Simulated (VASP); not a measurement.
These are PBE GGA, VASP's PBE PAW potentials (set 64) (plane waves; VASP) values and carry that method's errors.

VASP input:

KPOINTS:
```
K-points
0
G
8 8 1
0 0 0
```

### INCAR
```
# general
SYSTEM  = Sr(111) slab
PREC    = Normal
ENCUT   = 400
LREAL   = .FALSE.
LASPH   = .TRUE.   # aspherical one-centre terms

# electronic loop
EDIFF   = 1E-5   # SCF stop (eV)
NELM    = 100
NELMIN  = 4
ALGO    = Normal   # blocked Davidson
LMAXMIX = 4   # l cut-off of mixed one-centre charges

# smearing
ISMEAR  = 1
SIGMA   = 0.1

# functional
GGA     = PE   # PBE

# ions
IBRION  = 2   # conjugate gradients
NSW     = 50
ISIF    = 2
EDIFFG  = -0.03   # ionic stop

# output
LWAVE   = .TRUE.
LCHARG  = .FALSE.

# other
LDIPOL  = .TRUE.
IDIPOL  = 3
DIPOL   = 0.5 0.5 0.5
```

**POSCAR**
```
Sr(111) slab
1
    4.2563446125    -0.0000000000    -0.0000000000
   -2.1281728013     3.6861023536     0.0000000000
    0.0000000000     0.0000000000    28.7516100404
Sr
4
Direct
  0.0000000000   0.0000000000   0.3186910000
  0.6666670000   0.3333330000   0.4395640000
  0.3333330000   0.6666670000   0.5604360000
  0.0000000000   0.0000000000   0.6813090000
```

POTCAR, in this order: Sr_sv (PBE.64 set). Program: vasp_std.

Output of the run:

OSZICAR:
```
       N       E                     dE             d eps       ncg     rms          rms(c)
DAV:   1     0.189409439246E+03    0.18941E+03   -0.17021E+04   680   0.104E+03
DAV:   2     0.162379304925E+02   -0.17317E+03   -0.17242E+03   592   0.250E+02
DAV:   3    -0.498161811918E+01   -0.21220E+02   -0.21184E+02   784   0.514E+01
DAV:   4    -0.640386332328E+01   -0.14222E+01   -0.14217E+01   736   0.161E+01
DAV:   5    -0.646711307529E+01   -0.63250E-01   -0.63227E-01   776   0.303E+00    0.238E+01
DAV:   6    -0.616113985555E+01    0.30597E+00   -0.94857E+00   664   0.693E+00    0.134E+01
DAV:   7    -0.624740094592E+01   -0.86261E-01   -0.11544E+01   640   0.523E+00    0.108E+01
DAV:   8    -0.587741421656E+01    0.36999E+00   -0.26726E+00   632   0.300E+00    0.214E+00
DAV:   9    -0.587774415131E+01   -0.32993E-03   -0.13291E-01   704   0.936E-01    0.108E+00
DAV:  10    -0.587702844690E+01    0.71570E-03   -0.18901E-02   640   0.406E-01    0.458E-01
DAV:  11    -0.587700507191E+01    0.23375E-04   -0.79479E-03   688   0.164E-01    0.210E-01
DAV:  12    -0.587734656369E+01   -0.34149E-03   -0.60102E-04   608   0.797E-02    0.926E-02
DAV:  13    -0.587762050601E+01   -0.27394E-03   -0.25189E-04   616   0.530E-02    0.389E-02
DAV:  14    -0.587772243825E+01   -0.10193E-03   -0.13716E-04   456   0.276E-02    0.312E-02
DAV:  15    -0.587779535703E+01   -0.72919E-04   -0.96205E-05   440   0.229E-02    0.142E-02
DAV:  16    -0.587783290932E+01   -0.37552E-04   -0.10250E-05   448   0.943E-03    0.674E-03
DAV:  17    -0.587787410941E+01   -0.41200E-04   -0.13004E-05   424   0.878E-03    0.248E-03
DAV:  18    -0.587788347747E+01   -0.93681E-05   -0.22571E-06   408   0.380E-03
   1 F= -.58778835E+01 E0= -.58773280E+01  d E =-.587788E+01
       N       E                     dE             d eps       ncg     rms          rms(c)
DAV:   1    -0.587861324993E+01   -0.73914E-03   -0.11665E-01   512   0.202E+00    0.893E-02
DAV:   2    -0.587877186122E+01   -0.15861E-03   -0.24123E-03   592   0.299E-01    0.389E-02
DAV:   3    -0.587878310424E+01   -0.11243E-04   -0.25690E-04   784   0.547E-02    0.216E-02
DAV:   4    -0.587878415804E+01   -0.10538E-05   -0.38269E-05   448   0.119E-02
   2 F= -.58787842E+01 E0= -.58781939E+01  d E =-.900681E-03
       N       E                     dE             d eps       ncg     rms          rms(c)
DAV:   1    -0.587930286490E+01   -0.51976E-03   -0.10481E+00   480   0.606E+00    0.264E-01
DAV:   2    -0.588073580163E+01   -0.14329E-02   -0.21788E-02   560   0.899E-01    0.122E-01
DAV:   3    -0.588081854919E+01   -0.82748E-04   -0.23450E-03   776   0.166E-01    0.653E-02
DAV:   4    -0.588082065047E+01   -0.21013E-05   -0.35823E-04   504   0.376E-02    0.468E-02
DAV:   5    -0.588081655378E+01    0.40967E-05   -0.74269E-05   464   0.173E-02
   3 F= -.58808166E+01 E0= -.58801420E+01  d E =-.293308E-02
       N       E                     dE             d eps       ncg     rms          rms(c)
DAV:   1    -0.587592310971E+01    0.48975E-02   -0.41895E+00   480   0.121E+01    0.534E-01
DAV:   2    -0.588165388886E+01   -0.57308E-02   -0.87034E-02   504   0.180E+00    0.238E-01
DAV:   3    -0.588202069866E+01   -0.36681E-03   -0.97363E-03   768   0.343E-01    0.125E-01
DAV:   4    -0.588203757836E+01   -0.16880E-04   -0.13148E-03   616   0.766E-02    0.901E-02
DAV:   5    -0.588201989068E+01    0.17688E-04   -0.27637E-04   456   0.336E-02    0.321E-02
DAV:   6    -0.588202854604E+01   -0.86554E-05   -0.28745E-05   480   0.239E-02
   4 F= -.58820285E+01 E0= -.58812279E+01  d E =-.414507E-02
```

File OUTCAR:
```
------------------------ aborting loop because EDIFF is reached ----------------------------------------
  FORCE on cell =-STRESS in cart. coord.  units (eV):
  Direction    XX          YY          ZZ          XY          YZ          ZX
  --------------------------------------------------------------------------------------
  Total        0.2358274      0.2358273     -0.2411178     -0.0000000      0.0000000     -0.0000000
  in kB        0.8376034      0.8376033     -0.8563939     -0.0000001      0.0000000     -0.0000000
  external PRESSURE =       0.2729376 kB  Pullay stress =       0.0000000 kB
  volume of cell :      451.09
      direct lattice vectors                 reciprocal lattice vectors
     4.256344613  0.000000000  0.000000000     0.234943382  0.135644664  0.000000000
    -2.128172801  3.686102354  0.000000000     0.000000000  0.271289265  0.000000000
     0.000000000  0.000000000 28.751610040     0.000000000  0.000000000  0.034780661
 POSITION                                       TOTAL-FORCE (eV/Angst)
 -----------------------------------------------------------------------------------
      2.12817      3.68610      9.19172        -0.000000     -0.000000      0.011765
      2.12817      1.22870     12.60049         0.000000      0.000000      0.022166
     -0.00000      2.45740     16.15112        -0.000000     -0.000000     -0.022166
      0.00000      0.00000     19.55989        -0.000000      0.000000     -0.011765
 -----------------------------------------------------------------------------------
    total drift:                               -0.000000      0.000000      0.000000
  FREE ENERGIE OF THE ION-ELECTRON SYSTEM (eV)
  ---------------------------------------------------
  free  energy   TOTEN  =        -5.8820285460 eV

  energy  without entropy=       -5.8796267034  energy(sigma->0) =       -5.88122793

 reached required accuracy - stopping structural energy minimisation
```
(Selected blocks of OUTCAR.)

**CONTCAR**
```
Sr(111) slab
   1.00000000000000
     4.2563446125000004    0.0000000000000000    0.0000000000000000
    -2.1281728012999999    3.6861023535999999    0.0000000000000000
     0.0000000000000000    0.0000000000000000   28.7516100403999992
  Sr
     4
Direct
     1.0000000000000000    1.0000000000000000    0.3196940110550837
     0.6666669999999968    0.3333330000000032    0.4382533838268287
     0.3333330000000032    0.6666669999999968    0.5617466161731712
     0.0000000000000000    0.0000000000000000    0.6803059889449162
```

The cell is a thin slab with vacuum, built from Sr (fcc): (111) face.
